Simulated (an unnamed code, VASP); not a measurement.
## W (W(100)-(3x1) missing row): VASP beside the unnamed code

One calculation is typed for both programs; each brings its own data sets. How far apart do they land? Of the first pair: The structure shown is the start of the unnamed-code relaxation below; VASP solves that cell, so the two are compared at the walk's first step.

Method: plane waves, with VASP 6.6.1 beside it; PBE, in the unnamed code.

**1. Set-up**

The cell holds 14 atoms: 14 W. Cell: a = 9.480 Å, b = 3.160 Å, c = 23.320 Å, α = 90.0°, β = 90.0°, γ = 90.0°. Vacuum lies along c.

**2. The unnamed code: relaxation, PBE**

The unnamed code runs on its default PAW (the set named soft_2) files.

The two programs are compared at the cell with which this relaxation starts, whose forces are those of its first step.

Input file input.yaml:

```yaml
crystal:
  lattice:
    - [9.48, 0.0, 0.0]
    - [0.0, 3.16, 0.0]
    - [0.0, 0.0, 23.32]
  atoms:
    - { symbol: W, position: [0.0, 0.0, 0.3644939966] }
    - { symbol: W, position: [0.33333333, 0.0, 0.3644939966] }
    - { symbol: W, position: [0.66666667, 0.0, 0.3644939966] }
    - { symbol: W, position: [0.16666667, 0.5, 0.4322469983] }
    - { symbol: W, position: [0.5, 0.5, 0.4322469983] }
    - { symbol: W, position: [0.83333333, 0.5, 0.4322469983] }
    - { symbol: W, position: [0.0, 0.0, 0.5] }
    - { symbol: W, position: [0.33333333, 0.0, 0.5] }
    - { symbol: W, position: [0.66666667, 0.0, 0.5] }
    - { symbol: W, position: [0.16666667, 0.5, 0.5677530017] }
    - { symbol: W, position: [0.5, 0.5, 0.5677530017] }
    - { symbol: W, position: [0.83333333, 0.5, 0.5677530017] }
    - { symbol: W, position: [0.0, 0.0, 0.6355060034] }
    - { symbol: W, position: [0.33333333, 0.0, 0.6355060034] }
kpoints:
  mp_grid: { grid: [3, 9, 1] }
hamiltonian:
  xc: pbe
scf:
  occupations: { method: fermi_dirac, width: 0.1 }
  convergence: { dr2_threshold: 1.0e-08 }
efield:
  axis: 3
  dipole_correction: true
  ramp_position: 0.97
  ramp_width: 0.06
relax:
  f_tol: 0.015
  max_steps: 90
  constraints: [{ sites: [0, 1, 2, 3, 4, 5] }]
output:
  write_potential: true
  write_density: true
  volumetric_format: npy
```

The run is started by

```sh
dft run input.yaml --threads 4 --pin off --max-ram 12288MiB --backend cpu --events-out ev --progress --plain --runs-dir out
```

Numbers of over 12 decimals in the logs are rounded to 6 here.

Log:

```text
Engine: dft, x86_64-unknown-linux-gnu
Pseudopotentials: kind: paw
Pseudopotential: W, paw, valence charge 14, recommended cutoff 420 eV (normal), W.paw
Functional definition: PBE
  parameter kappa = 0.804
  parameter beta = 0.066725
  exchange = pbe_x(kappa = kappa, mu = beta*pi^2/3)
  correlation = pbe_c(beta = beta)
Crystal: 14 atoms, lattice volume = 698.593 Å³
Basis set: ecut = 420 eV, 13697 PW (Γ), exchange–correlation on 128×48×320 points (8 copies of the dense FFT grid, shifted against one another)
Bands: 118, of which v1, the nominal top of the filled ones, is band 98 counted from 1 (97 counted from 0)
Symmetry: 4 space group operations
Space group: Pmm2 (ITA 25), of the structure as read, at distance tolerance 8.9e-5 Å
k-points: 10 of 27
Non-local potential: W, projectors of the file, l = 0: 3, l = 1: 2, l = 2: 2, l = 3: 1
PAW form: soft (Blöchl's): semilocal exchange-correlation on the pseudo side does not see the compensation charge
PAW one-centre angular grid: W, 590 points (default); XC on 64 Gauss nodes
Initial density: superposition of atomic densities (neutral atoms: chi_scale 0, normalization atom), corrected by the library's trained network
Initial wavefunctions: pseudopotential atomic-orbital guess
Functional: x = pbe(κ = 0.804, μ = 0.219515), c = pbe(β = 0.066725)
SCF iter   1: F=—  HF=-145371.996165 eV  |F-HF|=—  |Δ(HF+E_count)|=         —  Δρ=5.89e-3  dr2=2.14e0  ethr=1.77e-3  p=0.019 e·Å  D=4.85e-3 V/Å  ΔV_dip=-0.11 eV  dr2_dipole=3.68e-1  V_vac-E_F(+/−)=4.28/4.39 eV  ⟨swp⟩=10.2  Hψ=5790  notcnv=0
efield: sawtooth ramp at fractional position 0.9700 (set: `efield.ramp_position`, or a place that a band, a saddle search or an elastic batch's reference lends), width 0.0600; the density the first Hamiltonian is built on has a dipole p = 0.019 e·Å; the dipole correction subtracts the counter field D = 4.85e-3 V/Å, which shifts the + side's vacuum level by -0.11 eV against the − side's; the planar-averaged density in the ramp window peaks in size at 2.1e-5 e/Å³
preconditioner: auto → LDOS  [metal: Δε(μ)=0.010 eV  Ē_g=4.167 eV  σ=0.100 eV  W_gap=0.02  n_scr=120 (ndim 8)  ℏωp=12.9 eV  f_vac=0.578  D(μ)=14.33/eV (n_scr^D=62)  β→1.0]
SCF iter   2: F=—  HF=-145371.921839 eV  |F-HF|=—  |Δ(HF+E_count)|=   7.43e-2  Δρ=2.99e-3  dr2=2.84e-1  ethr=1.09e-3  p=0.024 e·Å  D=6.23e-3 V/Å  ΔV_dip=-0.15 eV  dr2_dipole=2.51e-2  V_vac-E_F(+/−)=4.09/4.23 eV  ⟨swp⟩=2.9  Hψ=1670  notcnv=0
SCF iter   3: F=—  HF=-145371.908295 eV  |F-HF|=—  |Δ(HF+E_count)|=   1.35e-2  Δρ=1.02e-3  dr2=2.20e-2  ethr=1.45e-4  p=0.021 e·Å  D=5.37e-3 V/Å  ΔV_dip=-0.13 eV  dr2_dipole=2.20e-5  V_vac-E_F(+/−)=4.12/4.25 eV  ⟨swp⟩=2.0  Hψ=1753  notcnv=0
SCF iter   4: F=—  HF=-145371.906996 eV  |F-HF|=—  |Δ(HF+E_count)|=   1.30e-3  Δρ=3.12e-4  dr2=1.35e-3  ethr=1.12e-5  p=0.019 e·Å  D=4.97e-3 V/Å  ΔV_dip=-0.12 eV  dr2_dipole=8.37e-6  V_vac-E_F(+/−)=4.11/4.23 eV  ⟨swp⟩=2.1  Hψ=1607  notcnv=0
SCF iter   5: F=—  HF=-145371.907187 eV  |F-HF|=—  |Δ(HF+E_count)|=   1.92e-4  Δρ=1.16e-4  dr2=1.65e-4  ethr=6.89e-7  p=0.018 e·Å  D=4.60e-3 V/Å  ΔV_dip=-0.11 eV  dr2_dipole=9.80e-8  V_vac-E_F(+/−)=4.11/4.22 eV  ⟨swp⟩=3.0  Hψ=1837  notcnv=0
SCF iter   6: F=—  HF=-145371.907241 eV  |F-HF|=—  |Δ(HF+E_count)|=   5.36e-5  Δρ=3.40e-5  dr2=1.19e-5  ethr=8.43e-8  p=0.017 e·Å  D=4.46e-3 V/Å  ΔV_dip=-0.10 eV  dr2_dipole=1.16e-6  V_vac-E_F(+/−)=4.11/4.21 eV  ⟨swp⟩=2.0  Hψ=1624  notcnv=0
SCF iter   7: F=—  HF=-145371.907513 eV  |F-HF|=—  |Δ(HF+E_count)|=   2.72e-4  Δρ=1.21e-5  dr2=2.12e-6  ethr=6.06e-9  p=0.017 e·Å  D=4.38e-3 V/Å  ΔV_dip=-0.10 eV  dr2_dipole=1.34e-11  V_vac-E_F(+/−)=4.11/4.21 eV  ⟨swp⟩=3.6  Hψ=2501  notcnv=0
SCF iter   8: F=—  HF=-145371.907514 eV  |F-HF|=—  |Δ(HF+E_count)|=   1.27e-6  Δρ=3.56e-6  dr2=1.80e-7  ethr=1.08e-9  p=0.017 e·Å  D=4.35e-3 V/Å  ΔV_dip=-0.10 eV  dr2_dipole=4.02e-9  V_vac-E_F(+/−)=4.11/4.21 eV  ⟨swp⟩=2.0  Hψ=1612  notcnv=0
SCF iter   9: F=—  HF=-145371.907515 eV  |F-HF|=—  |Δ(HF+E_count)|=   2.08e-7  Δρ=1.33e-6  dr2=2.57e-8  ethr=9.18e-11  p=0.017 e·Å  D=4.34e-3 V/Å  ΔV_dip=-0.10 eV  dr2_dipole=5.21e-11  V_vac-E_F(+/−)=4.11/4.21 eV  ⟨swp⟩=2.8  Hψ=2051  notcnv=0
SCF iter  10: F=-145371.907515 eV  HF=-145371.907515 eV  |F-HF|=1.72e-9  |Δ(HF+E_count)|=   4.20e-8  Δρ=5.14e-7  dr2=4.84e-9  ethr=5.10e-12  p=0.017 e·Å  D=4.34e-3 V/Å  ΔV_dip=-0.10 eV  dr2_dipole=9.40e-13  V_vac-E_F(+/−)=4.11/4.21 eV  ⟨swp⟩=11.0  Hψ=8859  notcnv=0
SCF 1 converged in 10 iterations: F = -145371.907515 eV  dr2 = 4.84e-9
  greatest PAW one-centre occupation: 1.000 electrons in one spin orbital (limit 2), on the W atom at site 13 (counted from 0), in its partial waves of l = 0
relax step   1: F+E_penalty+E_count = -145371.90751464 eV  Δ(F+E_penalty+E_count) = +0.000e0 eV  max|allowed force component| = 2.054e0 eV/Å  Δτ_max = 0.0000 Å  (10 SCF iters, accepted)
Initial density: handed on by an earlier stage of this run
[...]
SCF converged after 5 iterations
Free energy (F): -145372.379973 eV
Harris-Foulkes:  -145372.379973 eV  (|F-HF|=7.97e-9)
Internal energy: -145371.926060 eV  (E = F + TS)
E sigma→0 (E₀):  -145372.153017 eV
Entropy (-TS):   -0.453913 eV (-32.422 meV/atom)
Fermi energy:    4.412026 eV
Dipole field:    D = 0.006391 V/Å  (p = 0.024674 e·Å, saw-weighted, corrected)
Work function:   Φ+ = 4.0654 eV   Φ− = 4.2145 eV
Levels:          The Fermi level and band energies are counted from a zero that moves with the ramp; work functions are not
--- Per-component energies (eV) ---
  E_band       = -4645.692381
  E_kinetic    = 6266.155155
  E_local      = -218695.351046  (includes V_loc(G=0)·N_el)
  E_nonlocal   = 23.307449
  E_hartree    = 106411.987446
  E_xc         = -3714.866613
  E_vxc        = -3313.640334  (∫ρ·V_xc dr)
  E_paw        = -119876.183887  (= ΣΔE_a)
  E_vpaw       = -1750.419194  (= ΣTr[D̂ρ^β])
  E_aug_tail   = -0.000820  (compensation charges beyond the density's cutoff)
  E_efield     = 0.000079  (sawtooth field / dipole correction)
  E_vefield    = 0.292990  (∫n·V_field dr)
  E_ewald      = 84213.026176
  E_smearing   = -0.453913  (= −TS)
  E_closure    = -0.000000  (closes the sum)
  Σ components = -145372.379973   (vs F -145372.379973, Δ=0.00e0)
--- Forces (eV/Å), atoms counted from 1 ---
  atom   1  W      0.03186998     0.00000000     1.32656946
  atom   2  W     -0.03186998     0.00000000     1.32656946
  atom   3  W      0.00000000     0.00000000     1.34896174
  atom   4  W      0.00000000     0.00000000    -1.37222020
  atom   5  W      0.26498990     0.00000000    -1.31661186
  atom   6  W     -0.26498990     0.00000000    -1.31661186
  atom   7  W      0.00208341     0.00000000     0.00032629
  atom   8  W     -0.00208341     0.00000000     0.00032629
  atom   9  W      0.00000000     0.00000000     0.00237378
  atom  10  W      0.00000000     0.00000000     0.00057798
  atom  11  W      0.00147961     0.00000000     0.00163842
  atom  12  W     -0.00147961     0.00000000     0.00163842
  atom  13  W      0.00177629     0.00000000    -0.00178393
  atom  14  W     -0.00177629     0.00000000    -0.00178393
  max |Σ_I F_I| component: 3.00e-5 eV/Å
--- Band table (eV; the first three rows and the last of 10) ---
  k-point 0: bands = [... 94 lower, 4.0075, 4.0165, 4.0419, 4.1126, 4.2413, 4.4288, 4.6601, 4.7357, ... 16 higher]
  k-point 1: bands = [... 94 lower, 3.9130, 3.9710, 4.1195, 4.2041, 4.2829, 4.3728, 4.6159, 4.7284, ... 16 higher]
  k-point 2: bands = [... 94 lower, 3.7029, 3.8766, 4.2126, 4.3150, 4.3410, 4.3858, 4.6554, 4.9414, ... 16 higher]
  k-point 9: bands = [... 94 lower, 4.1273, 4.3529, 4.4157, 4.6267, 4.8824, 5.0837, 5.2883, 5.5833, ... 16 higher]
--- Relaxed structure (7 steps of the walk, 7 accepted, 0 SCFs on fresh bases) ---
  F+E_penalty+E_count = -145372.37997298 eV   max|allowed force component| = 2.374e-3 eV/Å
  atoms:
    - { symbol: W, position: [1.6666666697544891e-9, 0.0, 0.364494] }
    - { symbol: W, position: [0.333333, 0.0, 0.364494] }
    - { symbol: W, position: [0.666667, 0.0, 0.364494] }
    - { symbol: W, position: [0.166667, 0.500000, 0.432247] }
    - { symbol: W, position: [0.500000, 0.500000, 0.432247] }
    - { symbol: W, position: [0.833333, 0.500000, 0.432247] }
    - { symbol: W, position: [-0.00124128, 0.0, 0.499953] }
    - { symbol: W, position: [0.334575, 0.0, 0.499953] }
    - { symbol: W, position: [0.666667, 0.0, 0.502189] }
    - { symbol: W, position: [0.166667, 0.500000, 0.569562] }
    - { symbol: W, position: [0.497376, 0.500000, 0.569858] }
    - { symbol: W, position: [0.835957, 0.500000, 0.569858] }
    - { symbol: W, position: [-0.0025323, 0.0, 0.629032] }
    - { symbol: W, position: [0.335866, 0.0, 0.629032] }
```

Run time: 1.8 min. Hardware: 4 threads of Intel Xeon Platinum 8488C (Sapphire Rapids), shared host; peak memory 2 GiB.

Reading the cycles: dr2 is the Hartree energy of the density residual (eV), the measure of convergence; HF is the Harris–Foulkes estimate of the energy, which meets the free energy F at convergence.

[end of part 1 of 2]

[Lines on the potential files, build, host, timing and source positions are cut from VASP's logs without a mark.]

[Logs are printed without paths, hosts, clocks, repeated set-up lines and the standing remarks that a program may print on its own settings, such as how far it seeks lower states.]

[Hosts, paths, dates, database ids (printed as entryN), source tags and the programs' standing remarks are cut or masked in the printed files.]

[VASP runs that did not converge can be left out without a line of their own.]
